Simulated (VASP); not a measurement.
Output of a VASP run:

File OSZICAR:
```
       N       E                     dE             d eps       ncg     rms          rms(c)
DAV:   1     0.144949504164E+03    0.14495E+03   -0.51971E+03  1728   0.145E+03
DAV:   2     0.123213556877E+01   -0.14372E+03   -0.14116E+03  2488   0.253E+02
DAV:   3    -0.120506442805E+02   -0.13283E+02   -0.12951E+02  2520   0.113E+02
DAV:   4    -0.132638055575E+02   -0.12132E+01   -0.11395E+01  3128   0.241E+01
DAV:   5    -0.133504943543E+02   -0.86689E-01   -0.86384E-01  2720   0.589E+00    0.352E+00
DAV:   6    -0.132707505911E+02    0.79744E-01   -0.16852E-01  2576   0.287E+00    0.223E+00
DAV:   7    -0.132528119214E+02    0.17939E-01   -0.88736E-02  2932   0.239E+00    0.603E-01
DAV:   8    -0.132537040488E+02   -0.89213E-03   -0.16507E-02  2960   0.933E-01    0.147E-01
DAV:   9    -0.132538992409E+02   -0.19519E-03   -0.14738E-03  3184   0.338E-01    0.120E-01
DAV:  10    -0.132542826767E+02   -0.38344E-03   -0.28527E-03  2408   0.562E-01    0.425E-02
DAV:  11    -0.132541973033E+02    0.85373E-04   -0.65897E-04  3048   0.321E-01    0.279E-02
DAV:  12    -0.132542236008E+02   -0.26298E-04   -0.98671E-05  2908   0.692E-02    0.200E-02
DAV:  13    -0.132542385259E+02   -0.14925E-04   -0.90061E-05  2448   0.646E-02    0.662E-03
DAV:  14    -0.132542395776E+02   -0.10517E-05   -0.15206E-05  3200   0.418E-02    0.312E-03
DAV:  15    -0.132542396448E+02   -0.67176E-07   -0.19953E-06  2596   0.103E-02    0.193E-03
DAV:  16    -0.132542396928E+02   -0.48054E-07   -0.19521E-07  2376   0.416E-03
   1 F= -.13254240E+02 E0= -.13254240E+02  d E =0.000000E+00
```

### OUTCAR
```
------------------------ aborting loop because EDIFF is reached ----------------------------------------
  FORCE on cell =-STRESS in cart. coord.  units (eV):
  Direction    XX          YY          ZZ          XY          YZ          ZX
  --------------------------------------------------------------------------------------
  Total       -0.0052208     -0.0052208     -0.0052208     -0.0000000     -0.0000000      0.0000000
  in kB       -0.1534899     -0.1534899     -0.1534899     -0.0000000     -0.0000000      0.0000000
  external PRESSURE =      -0.1534899 kB  Pullay stress =       0.0000000 kB
  volume of cell :       54.50
      direct lattice vectors                 reciprocal lattice vectors
     0.000000000  3.009157908  3.009157908    -0.166159442  0.166159442  0.166159442
     3.009157908  0.000000000  3.009157908     0.166159442 -0.166159442  0.166159442
     3.009157908  3.009157908  0.000000000     0.166159442  0.166159442 -0.166159442
  FREE ENERGIE OF THE ION-ELECTRON SYSTEM (eV)
  ---------------------------------------------------
  free  energy   TOTEN  =       -13.2542396928 eV

  energy  without entropy=      -13.2542396928  energy(sigma->0) =      -13.25423969

 total charge

# of ion       s       p       d       f       tot
--------------------------------------------------
    1        2.021   5.628   0.752   0.174   8.574
    2        1.439   2.449   0.037   0.000   3.925
--------------------------------------------------
tot          3.460   8.077   0.789   0.174  12.500
```
(Selected blocks of OUTCAR.)

POSCAR:
```
LaSe
1
   -0.0000000000     3.0091579080     3.0091579080
    3.0091579080     0.0000000000     3.0091579080
    3.0091579080     3.0091579080     0.0000000000
La Se
1 1
Direct
  0.0000000000   0.0000000000   0.0000000000
  0.5000000000   0.5000000000   0.5000000000
```

**Question.** Write an INCAR and KPOINTS that could have produced this output.

**Answer.** One answer among several that fit: the input of the run itself, PBEsol GGA, plane waves, VASP's PBE PAW potentials (set 64).

File KPOINTS:
```
Automatic mesh
0
Gamma
12 12 12
0 0 0
```

INCAR:
```
SYSTEM = LaSe
PREC = Accurate
ENCUT = 400
EDIFF = 1E-7
NELM = 100
ALGO = Normal
LREAL = .FALSE.
LASPH = .TRUE.
ISMEAR = -5
GGA = PS
LMAXMIX = 6
LWAVE = .FALSE.
LCHARG = .TRUE.
LORBIT = 11
NEDOS = 601
ISIF = 2
```

POTCAR, in this order: La Se (PBE.64 set). Program: vasp_std.

For a metal the tetrahedron method with Blöchl corrections gives inexact stress and forces.

The structure was generated: LaSe was put into the rock salt type (Fm-3m), which need not be its known phase. It was relaxed first, which changed the volume by -38 %. The electron count is odd and the run is not spin-polarised, which forces a metal.
